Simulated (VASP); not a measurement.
Level of theory: PBE GGA, VASP's PBE PAW potentials (set 64) (plane waves; VASP).

A VASP calculation is set up with these files.

POSCAR:
```
CuSi64
1.0
 10.9370747000   0.0000000000   0.0000000000
  0.0000000000  10.9370747000   0.0000000000
  0.0000000000   0.0000000000  10.9370747000
Si Cu
64 1
Cartesian
  5.4685373500   0.0000000000   0.0000000000
  6.8356716875   1.3671343375   1.3671343375
  8.2028060250   2.7342686750   0.0000000000
  9.5699403625   4.1014030125   1.3671343375
  8.2028060250   0.0000000000   2.7342686750
  9.5699403625   1.3671343375   4.1014030125
  0.0000000000   0.0000000000   0.0000000000
  1.3671343375   1.3671343375   1.3671343375
  2.7342686750   2.7342686750   0.0000000000
  4.0900940773   4.0848333443   1.3684686606
  5.4685373500   5.4685373500   0.0000000000
  6.8356716875   6.8356716875   1.3671343375
  8.2028060250   8.2028060250   0.0000000000
  9.5699403625   9.5699403625   1.3671343375
  2.7342686750   0.0000000000   2.7342686750
  4.0586937358   1.3200064826   4.0664043735
  5.4440820510   2.6909031738   2.7772841898
  6.8403636925   4.1484543079   4.1414108318
  8.2028060250   5.4685373500   2.7342686750
  9.5699403625   6.8356716875   4.1014030125
  5.4685373500   0.0000000000   5.4685373500
  6.8356716875   1.3671343375   6.8356716875
  8.2028060250   2.7342686750   5.4685373500
  9.5699403625   4.1014030125   6.8356716875
  8.2028060250   0.0000000000   8.2028060250
  9.5699403625   1.3671343375   9.5699403625
  0.0000000000   5.4685373500   0.0000000000
  1.3671343375   6.8356716875   1.3671343375
  2.7342686750   8.2028060250   0.0000000000
  4.1014030125   9.5699403625   1.3671343375
  0.0000000000   2.7342686750   2.7342686750
  1.3789791894   4.0777789311   4.1190007657
  2.7029777043   5.4911224093   2.7461025898
  4.1120557233   6.8548881277   4.1054606672
  5.4685373500   8.2028060250   2.7342686750
  6.8356716875   9.5699403625   4.1014030125
  0.0000000000   0.0000000000   5.4685373500
  1.3671343375   1.3671343375   6.8356716875
  2.7742546201   2.7262299251   5.4737871459
  4.1136197249   4.1485636786   6.8523507264
  5.4631891205   5.4407899915   5.5073749023
  6.8356716875   6.8356716875   6.8356716875
  8.2028060250   8.2028060250   5.4685373500
  9.5699403625   9.5699403625   6.8356716875
  2.7342686750   0.0000000000   8.2028060250
  4.1014030125   1.3671343375   9.5699403625
  5.4685373500   2.7342686750   8.2028060250
  6.8356716875   4.1014030125   9.5699403625
  8.2028060250   5.4685373500   8.2028060250
  9.5699403625   6.8356716875   9.5699403625
  0.0000000000   8.2028060250   2.7342686750
  1.3671343375   9.5699403625   4.1014030125
  0.0000000000   5.4685373500   5.4685373500
  1.3671343375   6.8356716875   6.8356716875
  2.7342686750   8.2028060250   5.4685373500
  4.1014030125   9.5699403625   6.8356716875
  0.0000000000   2.7342686750   8.2028060250
  1.3671343375   4.1014030125   9.5699403625
  2.7342686750   5.4685373500   8.2028060250
  4.1014030125   6.8356716875   9.5699403625
  5.4685373500   8.2028060250   8.2028060250
  6.8356716875   9.5699403625   9.5699403625
  0.0000000000   8.2028060250   8.2028060250
  1.3671343375   9.5699403625   9.5699403625
  4.1137290957   4.1293144271   4.1058106536
```

**INCAR**
```
# general
SYSTEM  = CuSi64
PREC    = Normal
ENCUT   = 400
LREAL   = Auto
LASPH   = .True.
ISYM    = 0
NELECT  = 265.0

# electronic loop
EDIFF   = 1E-5
NELM    = 100
NELMIN  = 4
ALGO    = Fast
LMAXMIX = 4

# smearing
ISMEAR  = 0
SIGMA   = 0.05

# functional
GGA     = PE

# spin
ISPIN   = 2
MAGMOM  = 65*0.0154
NUPDOWN = 1

# ions
IBRION  = 2
NSW     = 60
ISIF    = 2
EDIFFG  = -0.03

# output
LWAVE   = .True.
LCHARG  = .False.
LORBIT  = 10
```

KPOINTS:
```
Automatic mesh
0
Gamma
1 1 1
0 0 0
```

POTCAR, in this order: Si Cu (PBE.64 set). Program: vasp_gam.

Task: What will the output report for the largest plane-wave count and the FFT grid (NGX, NGY, NGZ)?

Result: 
| Item | Value |
|---|---|
| largest plane-wave count | 11924 |
| FFT grid (NGX, NGY, NGZ) | 54 × 54 × 54 |

The cell is a supercell with a defect, built from Si (diamond): Cu_i, charge +2.
